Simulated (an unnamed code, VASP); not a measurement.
# SbAs: VASP beside the unnamed code

Aim: how closely do two programs agree when they are given the same cell, functional and k mesh? The cell is generated by rule, not measured, and may not be a known phase. The cell is taken from a series of runs on this material, whose earlier steps may have relaxed, scaled, displaced or heated it; both programs get it as it stands.

Method: plane waves, with VASP 6.6.1 beside it; LDA, in the unnamed code.

The structure was built from a prototype and need not be the compound's stable phase.

### 1. The structure

Symmetry: P6_3mc, No. 186, hexagonal system. The conventional cell has a = 4.825 Å, b = 4.825 Å, c = 5.950 Å, α = 90.00°, β = 90.00°, γ = 120.00°. Sb has 4 As at 2.66 to 2.80 Å nearest. As has 4 Sb at 2.66 to 2.80 Å nearest. Farther neighbours are not listed.

### 2. The unnamed code: zone-centre phonons, LDA

The unnamed code runs on its default PAW (the set named soft_2) files.

Second derivatives magnify differences that forces hide, and they need a tight electronic threshold.

Contents of input.yaml:

```yaml
crystal:
  lattice:
    - [4.8253910286, 0.0, 0.0]
    - [-2.4126955143, 4.1789112139, 0.0]
    - [0.0, 0.0, 5.950140288]
  atoms:
    - { symbol: Sb, position: [0.3333333333, 0.6666666667, 0.2718741205] }
    - { symbol: Sb, position: [0.6666666667, 0.3333333333, 0.7718741205] }
    - { symbol: As, position: [0.6666666667, 0.3333333333, 0.2187975307] }
    - { symbol: As, position: [0.3333333333, 0.6666666667, 0.7187975307] }
kpoints:
  mp_grid: { grid: [12, 12, 8] }
hamiltonian:
  xc: lda
scf:
  occupations: { method: methfessel_paxton, width: 0.2 }
output:
  eigenvalues: true
phonons:
  method: dfpt
```

On the command line:

```bash
dft run input.yaml --threads 4 --pin off --max-ram 7168MiB --backend cpu --events-out ev --progress --plain --runs-dir out
```

Numbers of over 12 decimals in the logs are rounded to 6 here.

What it wrote:

```text
Engine: dft, x86_64-unknown-linux-gnu
Pseudopotentials: kind: paw
Pseudopotential: Sb, paw, valence charge 15, recommended cutoff 420 eV (normal), Sb.paw
Pseudopotential: As, paw, valence charge 15, recommended cutoff 420 eV (normal), As.paw
Functional definition: SPW92
  exchange = slater_x
  correlation = pw_c
Crystal: 4 atoms, lattice volume = 119.984 Å³
Basis set: ecut = 420 eV, 2311 PW (Γ), exchange–correlation on 72×72×80 points (8 copies of the dense FFT grid, shifted against one another)
Bands: 36, of which v1, the nominal top of the filled ones, is band 30 counted from 1 (29 counted from 0)
Symmetry: 12 space group operations
k-points: 320 of 1152 (irreducible under 2 space group operations, time reversal used)
Non-local potential: Sb, projectors of the file, l = 0: 2, l = 1: 2, l = 2: 2, l = 3: 2
Non-local potential: As, projectors of the file, l = 0: 2, l = 1: 2, l = 2: 3, l = 3: 1
PAW form: soft (Blöchl's): semilocal exchange-correlation on the pseudo side does not see the compensation charge
PAW frozen core: Sb, regenerated for the run's functional, and the local potential with it (the file was generated under x = pbe(κ = 0.804, μ = 0.219515), c = pbe(β = 0.066725))
PAW frozen core: As, regenerated for the run's functional, and the local potential with it (the file was generated under x = pbe(κ = 0.804, μ = 0.219515), c = pbe(β = 0.066725))
PAW one-centre angular grid: Sb, 590 points (default); XC on 64 Gauss nodes
PAW one-centre angular grid: As, 590 points (default); XC on 64 Gauss nodes
Initial density: superposition of atomic densities (neutral atoms: chi_scale 0, normalization atom), corrected by the library's trained network
Initial wavefunctions: pseudopotential atomic-orbital guess
Functional: x = slater, c = lda
SCF iter   1: F=—  HF=-22218.176709 eV  |F-HF|=—  |Δ(HF+E_count)|=         —  Δρ=5.72e-3  dr2=2.24e-2  ethr=1.77e-3  ⟨swp⟩=6.2  Hψ=45008  notcnv=0
preconditioner: auto → LDOS  [metal: Δε(μ)=0.008 eV  Ē_g=8.354 eV  σ=0.200 eV  W_gap=0.03  n_scr=22 (ndim 8)  ℏωp=15.2 eV  f_vac=0.115  D(μ)=1.44/eV (n_scr^D=2)  β→1.0]
SCF iter   2: F=—  HF=-22218.166727 eV  |F-HF|=—  |Δ(HF+E_count)|=   9.98e-3  S|Δr|=    0.00e0  Δρ=1.13e-3  dr2=1.20e-3  ethr=3.73e-5  ⟨swp⟩=2.1  Hψ=20706  notcnv=0
SCF iter   3: F=—  HF=-22218.166115 eV  |F-HF|=—  |Δ(HF+E_count)|=   6.12e-4  S|Δr|=    0.00e0  Δρ=4.91e-4  dr2=2.46e-4  ethr=2.00e-6  ⟨swp⟩=2.0  Hψ=20937  notcnv=0
SCF iter   4: F=—  HF=-22218.165942 eV  |F-HF|=—  |Δ(HF+E_count)|=   1.73e-4  S|Δr|=    0.00e0  Δρ=1.10e-4  dr2=1.03e-5  ethr=4.10e-7  ⟨swp⟩=2.0  Hψ=20928  notcnv=0
SCF iter   5: F=—  HF=-22218.165938 eV  |F-HF|=—  |Δ(HF+E_count)|=   4.67e-6  S|Δr|=    0.00e0  Δρ=3.12e-5  dr2=1.91e-6  ethr=1.72e-8  ⟨swp⟩=2.0  Hψ=17824  notcnv=0
SCF iter   6: F=—  HF=-22218.165933 eV  |F-HF|=—  |Δ(HF+E_count)|=   4.72e-6  S|Δr|=    0.00e0  Δρ=6.04e-6  dr2=5.78e-8  ethr=3.18e-9  ⟨swp⟩=2.0  Hψ=20981  notcnv=0
SCF iter   7: F=—  HF=-22218.165933 eV  |F-HF|=—  |Δ(HF+E_count)|=   2.91e-9  S|Δr|=    0.00e0  Δρ=8.83e-7  dr2=1.15e-9  ethr=9.63e-11  ⟨swp⟩=2.0  Hψ=14263  notcnv=0
SCF iter   8: F=—  HF=-22218.165933 eV  |F-HF|=—  |Δ(HF+E_count)|=  3.38e-10  S|Δr|=    0.00e0  Δρ=1.76e-7  dr2=5.57e-11  ethr=1.92e-12  ⟨swp⟩=3.0  Hψ=22323  notcnv=0
SCF iter   9: F=-22218.165933 eV  HF=-22218.165933 eV  |F-HF|=1.46e-11  |Δ(HF+E_count)|=  1.09e-11  S|Δr|=    0.00e0  Δρ=6.21e-8  dr2=5.37e-12  ethr=1.00e-12  ⟨swp⟩=8.7  Hψ=57888  notcnv=0
the search or the solves at the SCF's close seem to have found levels that the self-consistency loop had missed (the run counts 3). By its estimate they hold under 1e-12 electrons; where the run keeps them, the occupations were computed again with them
SCF 1 converged in 9 iterations: F = -22218.165933 eV  dr2 = 5.37e-12
  greatest PAW one-centre occupation: 0.999 electrons in one spin orbital (limit 2), on the As atom at site 3 (counted from 0), in its partial waves of l = 2
DFPT response loops at Γ: preconditioner auto → Kerker (q_TF=auto, 2.431 Å⁻¹) (partly filled bands, converged f_vac=0.120); β = 1.00, the filter's whole step (`scf.mixing.beta` (0.50) is not read by the response loops under this deck's `scf.mixing.preconditioner`; to damp them name `kerker` or `kerker_dos`, under which they read `scf.mixing.beta`, and type it under 1.00, their step now; both keys bind the ground state too); Broyden in place of MSR1
SCF converged after 9 iterations
Stability not checked: this state was not tested for a lower state beside it, because cold or Methfessel-Paxton smearing, or corrected tetrahedra, fill the levels in a way that the test cannot read (fill_not_monotonic; see scf.lower_state_search)
Free energy (F): -22218.165933 eV
Harris-Foulkes:  -22218.165933 eV  (|F-HF|=1.46e-11)
Internal energy: -22218.168135 eV  (E = F + TS)
E sigma→0 (E₀):  -22218.166484 eV
Entropy (-TS):   0.002202 eV (0.551 meV/atom)
Fermi energy:    8.173923 eV
--- Per-component energies (eV) ---
  E_band       = -940.665119
  E_kinetic    = 623.219887
  E_local      = -7631.696183  (includes V_loc(G=0)·N_el)
  E_nonlocal   = -599.390006
  E_hartree    = 3776.314729
  E_xc         = -433.794684
  E_vxc        = -353.748089  (∫ρ·V_xc dr)
  E_paw        = -12357.556594  (= ΣΔE_a)
  E_vpaw       = -531.680310  (= ΣTr[D̂ρ^β])
  E_aug_tail   = 0.000014  (compensation charges beyond the density's cutoff)
  E_ewald      = -5600.533405
  E_core_change = 5.268107  (= ΣΔE_core)
  E_smearing   = 0.002202  (= −TS)
  E_closure    = -0.000000  (closes the sum)
  Σ components = -22218.165933   (vs F -22218.165933, Δ=0.00e0)
--- Band table (eV; the first three rows and the last of 320) ---
  k-point 0: bands = [... 26 lower, 4.0277, 5.9404, 6.0566, 6.0566, 7.9359, 7.9359, 10.4008, 10.4008, ... 2 higher]
  k-point 1: bands = [... 26 lower, 4.0825, 5.9349, 5.9349, 6.2871, 8.0103, 8.0103, 10.2417, 10.2417, ... 2 higher]
  k-point 2: bands = [... 26 lower, 4.2444, 5.6267, 5.6267, 7.0075, 8.2150, 8.2150, 9.6105, 9.8522, ... 2 higher]
  k-point 319: bands = [... 26 lower, 6.0041, 6.0041, 7.6340, 7.6340, 8.5170, 8.5170, 9.5392, 9.5392, ... 2 higher]
--- Phonons (Γ-DFPT): 4 representative perturbations + reference, on 320 of 1152 k-points (Σ response iterations 12) ---
  k mesh reduced under 2 symmetry operations, with k and −k counted as one. Each operation leaves every solved perturbation unchanged. A smaller set is not used because it would not reduce the number of displacements times k-points to solve
  ASR residual: 2.249e-5 → 0.000e0 eV/Å²; symmetrization residual: 3.975e-5 eV/Å²
  ASR residual per site (eV/Å²): 2.25e-5 2.25e-5 1.36e-5 1.36e-5
  Γ frequencies (cm⁻¹): 0.00 0.00 0.00 27.24 27.24 84.39 84.39 96.99 153.50 153.50 167.57 195.65
  non-analytic LO–TO correction: not included (Born effective charges unavailable; polar crystals: no LO–TO splitting at Γ)
```

The job ended after 90 s (4 threads of Intel Xeon 6975P-C (Granite Rapids), shared host; peak memory 4.2 GiB).

[end of part 1 of 2]

[Lines on the potential files, build, host, timing and source positions are cut from VASP's logs without a mark.]

[Logs are printed without paths, hosts, clocks, repeated set-up lines and the standing remarks that a program may print on its own settings, such as how far it seeks lower states.]

[Hosts, paths, dates, database ids (printed as entryN), source tags and the programs' standing remarks are cut or masked in the printed files.]

[VASP runs that did not converge can be left out without a line of their own.]
